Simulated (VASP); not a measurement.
Crystal: TaIn.

```xyz
2
Lattice="3.6833 0.0000 0.0000 -1.8416 3.1898 0.0000 0.0000 0.0000 4.3671" Properties=species:S:1:pos:R:3 pbc="T T T"
Ta    0.0000    0.0000    0.0000
In    0.0000    0.0000    2.1835
```

The cell was built by a generator and needn't be a form met in nature.

```yaml
Program: VASP 6.6.1
Task: relaxation of cell and atoms
Functional: PBE
Potentials_or_basis: VASP PAW PBE potentials, release 64 (Ta_pv, In_d)
Cutoff: 520 eV
k_mesh: 6 × 6 × 5
Occupations: gaussian, width 0.15 eV
Spin: no spin polarisation
```

At the start: pressure 41.8 GPa; volume 25.65 Å³/atom.

Where does the relaxation end?

Over 12 steps the energy falls by 3530.5 meV/atom and the volume is 22.55 Å³/atom (-12.1 %); space group P6/mmm (No. 191, to 0.05 Å).

Step by step:
| step | energy change (eV) | largest force (eV/Å) | pressure (GPa) | volume (Å³) |
| --- | --- | --- | --- | --- |
| 1 | 0.0000 | 0.0000 | 41.76 | 51.31 |
| 2 | -1.2483 | 0.0000 | -28.35 | 90.22 |
| 3 | -4.9397 | 0.0000 | -16.26 | 71.96 |
| 4 | -5.1419 | 0.0000 | -16.62 | 69.92 |
| 5 | -5.2489 | 0.0000 | -8.70 | 61.08 |
| 6 | -5.4356 | 0.0000 | -16.48 | 65.82 |
| 7 | -5.4191 | 0.0000 | -12.40 | 62.88 |
| 8 | -5.4597 | 0.0000 | -13.55 | 64.15 |
| 9 | -7.0323 | 0.0000 | -1.34 | 46.34 |
| 10 | -7.0306 | 0.0000 | -3.15 | 46.62 |
| 11 | -7.0576 | 0.0000 | 1.39 | 44.62 |
| 12 | -7.0610 | 0.0000 | 0.35 | 45.10 |

Final structure:
```
Ta In
1.0
     3.01715    0.00000    0.00000
    -1.50858    2.61293    0.00000
     0.00000    0.00000    5.72060
Ta In
1 1
Direct
  0.00000 0.00000 0.00000
  0.00000 0.00000 0.50000
```

The PBE cell relaxation behind this (2 atoms in its input) took 47 s (wall time) on one MPI rank of Intel Xeon 6975P-C (Granite Rapids). The command was `mpirun -np 1 vasp_std > vasp.out`. The host was shared with other jobs, which can slow a run.
